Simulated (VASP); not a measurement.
# AlIr (Pm-3m) in VASP: electric field gradients with PBEsol

Aim: the electric field gradients of AlIr with PBEsol.

All numbers are computed with VASP 6.6.1; they aren't measurements. Logs are shortened: lines on timing, memory, paths and dates and some standing lists are left out, and cuts for length are marked.

## 1. The cell of the first run

The structure is cubic, space group Pm-3m (No. 221). The conventional cell has a = 2.837 Å, b = 2.837 Å, c = 2.837 Å, α = 90.00°, β = 90.00°, γ = 90.00°. Al (site symmetry m-3m) has 8 Ir at 2.46 Å and 6 Al at 2.84 Å within 3.2 Å. Ir (site symmetry m-3m) has 8 Al at 2.46 Å and 6 Ir at 2.84 Å within 3.2 Å.

## 2. Electric field gradients, PBEsol, non-collinear spin, zero start, spin-orbit coupling

INCAR reads:

```
SYSTEM = AlIr
  PREC = Accurate
  ENCUT = 520
  EDIFF = 1E-8
  ISMEAR = -1
  SIGMA = 0.05
  LREAL = .FALSE.
  LASPH = .TRUE.
  NELM = 150
  ALGO = Normal
  ISIF = 2
  LWAVE = .FALSE.
  LCHARG = .FALSE.
  MAGMOM = 0 0 0 0 0 0
  LORBIT = 11
  LSORBIT = .TRUE.
  GGA_COMPAT = .FALSE.
  LORBMOM = .TRUE.
  LMAXMIX = 4
  GGA = PS
  LEFG = .TRUE.
  NBANDS = 24
```

KPOINTS reads:

```
Automatic mesh
0
G
  12 12 12
  0 0 0
```

POSCAR reads:

```
AlIr
1.0
    2.8366466939      0.0000000000      0.0000000000
    0.0000000000      2.8366466939      0.0000000000
    0.0000000000      0.0000000000      2.8366466939
Al Ir
1 1
Direct
    0.0000000000      0.0000000000      0.0000000000
    0.5000000000      0.5000000000      0.5000000000
```

Potentials or basis: VASP PAW PBE potentials, release 64 (Al, Ir).

Started as:

```
cat potpaw_PBE.64/Al/POTCAR potpaw_PBE.64/Ir/POTCAR > POTCAR
mpirun -np 1 vasp_ncl > vasp.out
```

OUTCAR:

```text
SYSTEM = AlIr
   PREC = Accurate
   ENCUT = 520
   EDIFF = 1E-8
   ISMEAR = -1
   LREAL = .FALSE.
   LASPH = .TRUE.
   NELM = 150
   ISIF = 2
   LORBIT = 11
   LSORBIT = .TRUE.
   GGA = PS

 ion  position               nearest neighbor table
   1  0.000  0.000  0.000-   2 2.46   2 2.46   2 2.46   2 2.46   2 2.46   2 2.46   2 2.46   2 2.46

   2  0.500  0.500  0.500-   1 2.46   1 2.46   1 2.46   1 2.46   1 2.46   1 2.46   1 2.46   1 2.46

  LATTYP: Found a simple cubic cell.
 ALAT       =     2.8366466939

  Lattice vectors:

 A1 = (   2.8366466939,   0.0000000000,   0.0000000000)
 A2 = (   0.0000000000,   2.8366466939,   0.0000000000)
 A3 = (   0.0000000000,   0.0000000000,   2.8366466939)

Analysis of symmetry for initial positions (statically):
=====================================================================
 Subroutine PRICEL returns:
 Original cell was already a primitive cell.

 Routine SETGRP: Setting up the symmetry group for a
 simple cubic supercell.

 Subroutine GETGRP returns: Found 48 space group operations
 (whereof 48 operations were pure point group operations)
 out of a pool of 48 trial point group operations.

The static configuration has the point symmetry O_h .

Analysis of symmetry for dynamics (positions and initial velocities):
=====================================================================
 Subroutine PRICEL returns:
 Original cell was already a primitive cell.

 Routine SETGRP: Setting up the symmetry group for a
 simple cubic supercell.

 Subroutine GETGRP returns: Found 48 space group operations
 (whereof 48 operations were pure point group operations)
 out of a pool of 48 trial point group operations.

The dynamic configuration has the point symmetry O_h .

Analysis of structural, dynamic, and magnetic symmetry:
=====================================================================
 Subroutine PRICEL returns:
 Original cell was already a primitive cell.

 Routine SETGRP: Setting up the symmetry group for a
 simple cubic supercell.

 Subroutine GETGRP returns: Found 48 space group operations
 (whereof 48 operations were pure point group operations)
 out of a pool of 48 trial point group operations.

The overall configuration has the point symmetry O_h .

 Subroutine INISYM returns: Found 48 space group operations
 (whereof 48 operations are pure point group operations),
 and found     1 'primitive' translations

[... 856 lines left out ...]
----------------------------------------------------------------------
 ion       Cq(MHz)       eta       Q (mb)
----------------------------------------------------------------------
   1      -0.000      -0.029       1.000
   2      -0.000       0.046       1.000
----------------------------------------------------------------------

 orbital moment (x)

 # of ion     p       d       tot
 ----------------------------------------
  1         0.000   0.000   0.000
  2         0.000  -0.000  -0.000
 ----------------------------------------
            0.000  -0.000  -0.000

 orbital moment (y)

 # of ion     p       d       tot
 ----------------------------------------
  1         0.000   0.000   0.000
  2         0.000  -0.000  -0.000
 ----------------------------------------
            0.000  -0.000  -0.000

 orbital moment (z)

 # of ion     p       d       tot
 ----------------------------------------
  1         0.000   0.000   0.000
  2         0.000   0.000   0.000
 ----------------------------------------
            0.000   0.000   0.000

 Spin-Orbit-Coupling matrix elements

 Ion:    1  E_soc:     -0.0008952
 l=   1
     0.0000000    -0.0001492    -0.0001492
    -0.0001492     0.0000000    -0.0001492
    -0.0001492    -0.0001492     0.0000000
 l=   2
     0.0000000     0.0000000     0.0000000     0.0000000     0.0000000
     0.0000000     0.0000000     0.0000000     0.0000000     0.0000000
     0.0000000     0.0000000     0.0000000     0.0000000     0.0000000
     0.0000000     0.0000000     0.0000000     0.0000000     0.0000000
     0.0000000     0.0000000     0.0000000     0.0000000     0.0000000
 l=   3
     0.0000000     0.0000000     0.0000000     0.0000000     0.0000000     0.0000000     0.0000000
     0.0000000     0.0000000     0.0000000     0.0000000     0.0000000     0.0000000     0.0000000
     0.0000000     0.0000000     0.0000000     0.0000000     0.0000000     0.0000000     0.0000000
     0.0000000     0.0000000     0.0000000     0.0000000     0.0000000     0.0000000     0.0000000
     0.0000000     0.0000000     0.0000000     0.0000000     0.0000000     0.0000000     0.0000000
     0.0000000     0.0000000     0.0000000     0.0000000     0.0000000     0.0000000     0.0000000
     0.0000000     0.0000000     0.0000000     0.0000000     0.0000000     0.0000000     0.0000000

 Ion:    2  E_soc:     -0.6696847
 l=   1
     0.0000000    -0.0425440    -0.0425440
    -0.0425440     0.0000000    -0.0425440
    -0.0425440    -0.0425440     0.0000000
 l=   2
     0.0000000    -0.0118311     0.0000000    -0.0118311    -0.0572390
    -0.0118311     0.0000000    -0.0429293    -0.0118311    -0.0143098
     0.0000000    -0.0429293     0.0000000    -0.0429293     0.0000000
    -0.0118311    -0.0118311    -0.0429293     0.0000000    -0.0143098
    -0.0572390    -0.0143098     0.0000000    -0.0143098     0.0000000
 l=   3
     0.0000000     0.0000000     0.0000000     0.0000000     0.0000000     0.0000000     0.0000000
     0.0000000     0.0000000     0.0000000     0.0000000     0.0000000     0.0000000     0.0000000
     0.0000000     0.0000000     0.0000000     0.0000000     0.0000000     0.0000000     0.0000000
     0.0000000     0.0000000     0.0000000     0.0000000     0.0000000     0.0000000     0.0000000
     0.0000000     0.0000000     0.0000000     0.0000000     0.0000000     0.0000000     0.0000000
     0.0000000     0.0000000     0.0000000     0.0000000     0.0000000     0.0000000     0.0000000
     0.0000000     0.0000000     0.0000000     0.0000000     0.0000000     0.0000000     0.0000000

 total charge

# of ion       s       p       d       tot
------------------------------------------
    1        0.393   0.505   0.000   0.898
    2        0.728   0.895   7.490   9.113
--------------------------------------------------
tot          1.121   1.400   7.490  10.011

 magnetization (x)

# of ion       s       p       d       tot
------------------------------------------
    1        0.000   0.000   0.000   0.000
    2        0.000   0.000  -0.000   0.000
--------------------------------------------------
tot          0.000   0.000  -0.000   0.000

 magnetization (y)

# of ion       s       p       d       tot
------------------------------------------
    1        0.000  -0.000   0.000   0.000
    2       -0.000   0.000  -0.000  -0.000
--------------------------------------------------
tot          0.000  -0.000  -0.000   0.000

 magnetization (z)

# of ion       s       p       d       tot
------------------------------------------
    1       -0.000  -0.000   0.000  -0.000
    2        0.000   0.000  -0.000   0.000
--------------------------------------------------
tot         -0.000  -0.000  -0.000  -0.000
```

OSZICAR:

```text
N       E                     dE             d eps       ncg     rms          rms(c)
DAV:   1     0.848970172790E+02    0.84897E+02   -0.50077E+03  4048   0.934E+02
DAV:   2    -0.125815989255E+02   -0.97479E+02   -0.87706E+02  4120   0.262E+02
DAV:   3    -0.162840909780E+02   -0.37025E+01   -0.36535E+01  5256   0.580E+01
DAV:   4    -0.163528126939E+02   -0.68722E-01   -0.68688E-01  4672   0.749E+00
DAV:   5    -0.163551859226E+02   -0.23732E-02   -0.23732E-02  5184   0.143E+00    0.225E+01
DAV:   6    -0.156357290333E+02    0.71946E+00   -0.14085E+00  5120   0.170E+01    0.805E+00
DAV:   7    -0.155611924487E+02    0.74537E-01   -0.52328E-02  4512   0.225E+00    0.525E+00
DAV:   8    -0.155402663006E+02    0.20926E-01   -0.21144E-03  4984   0.376E-01    0.210E+00
DAV:   9    -0.155303633101E+02    0.99030E-02   -0.24532E-03  4624   0.355E-01    0.259E-01
DAV:  10    -0.155303444500E+02    0.18860E-04   -0.10779E-04  5632   0.894E-02    0.107E-01
DAV:  11    -0.155303461140E+02   -0.16640E-05   -0.45625E-06  5344   0.199E-02    0.124E-02
DAV:  12    -0.155303462700E+02   -0.15600E-06   -0.21061E-07  5328   0.404E-03    0.473E-03
DAV:  13    -0.155303463085E+02   -0.38475E-07   -0.64761E-09  3632   0.726E-04    0.273E-03
DAV:  14    -0.155303462854E+02    0.23099E-07   -0.13336E-09  2776   0.316E-04    0.129E-04
DAV:  15    -0.155303462911E+02   -0.57717E-08   -0.23198E-10  2616   0.156E-04
   1 F= -.15530346E+02 E0= -.15529127E+02  d E =-.243917E-02  mag=    -0.0000     0.0000    -0.0000
```

It took 2.9 min on 1 thread of Intel Xeon 8259CL, shared host; peak memory 0.25 GiB.

What came out:

```
Free energy                                           : -15.5303 eV
Pressure                                              : 56.6 GPa
Net moment                                            : 0.00 μB per cell
Largest electric field gradient by atom               : under 0.05 V/Å² on every atom
Valence electrons inside the program's atomic spheres : Al 0.90; Ir 9.11
```

Moments on the atoms (μB; x, y, z):
```
Al  0.00 0.00 0.00
Ir  0.00 0.00 0.00
```

Caveat: the cell stands under pressure; the PAW data sets were made with another functional, which shifts forces and pressure a little.
